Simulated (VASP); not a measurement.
VASP runs on CdGa2Se4 (space group I-4) share one base input (PBEsol GGA, plane waves, VASP's PBE PAW potentials (set 64)) and change the settings named in each case.

**KPOINTS**
```
Automatic mesh
0
G
 3 3 3
0 0 0
```

### INCAR
```
ALGO = Normal
EDIFF = 1E-6
ENCUT = 300
GGA = PS
ISIF = 2
ISMEAR = 0
LASPH = .TRUE.
LCHARG = .FALSE.
LMAXMIX = 4
LREAL = .FALSE.
LWAVE = .FALSE.
NELM = 100
PREC = Accurate
SIGMA = 0.01
SYSTEM = Cd(GaSe2)2
```

### POSCAR
```
Cd(GaSe2)2
1
   -2.8564530000     2.8564530000     5.3393580000
    2.8564530000    -2.8564530000     5.3393580000
    2.8564530000     2.8564530000    -5.3393580000
Cd Ga Se
1 2 4
Direct
  0.0000000000   0.0000000000   0.0000000000
  0.2500000000   0.7500000000   0.5000000000
  0.5000000000   0.5000000000   0.0000000000
  0.8651200000   0.4004300000   0.9896700000
  0.5995700000   0.5892400000   0.4646900000
  0.4107600000   0.8754500000   0.0103300000
  0.1245500000   0.1348800000   0.5353100000
```

POTCAR, in this order: Cd Ga_d Se (PBE.64 set). Program: vasp_std.

```
change                                                                                                                                                                          E(σ→0) (eV/atom)  pressure (GPa)
------------------------------------------------------------------------------------------------------------------------------------------------------------------------------  ----------------  --------------
base run                                                                                                                                                                                 -3.9059            2.19
GGA removed, POTCAR Cd Ga_d Se (LDA.64 set)                                                                                                                                              -4.1904               …
GGA_COMPAT = .FALSE., LNONCOLLINEAR = .TRUE., LSORBIT = .TRUE., MAGMOM = 0.0 0.0 0.0 0.0 0.0 0.0 0.0 0.0 0.0 0.0 0.0 0.0 0.0 0.0 0.0 0.0 0.0 0.0 0.0 0.0 0.0, program vasp_ncl           -3.9227            2.18
KPOINTS 1×1×1 Γ-centred mesh                                                                                                                                                             -3.7506            2.18
```

What belongs in the gaps?

- GGA removed, POTCAR Cd Ga_d Se (LDA.64 set), pressure (GPa): 0.20

Energies of different potentials or functionals have different zeros.  At 300 eV the pressure can carry a Pulay error.

Left out are runs that ran out of time, are held back, or changed the cell or the kind of run, fixed moments of cells without a moment, rows past the twelfth, gaps on odd meshes, pressures of charged cells and columns that move by less than the noise.

The structure comes from a computed database's CdGa2Se4 entry (I-4); how it stands against other phases isn't given here. The cell was not relaxed at this level, its lattice was scaled by up to 2.5 %.
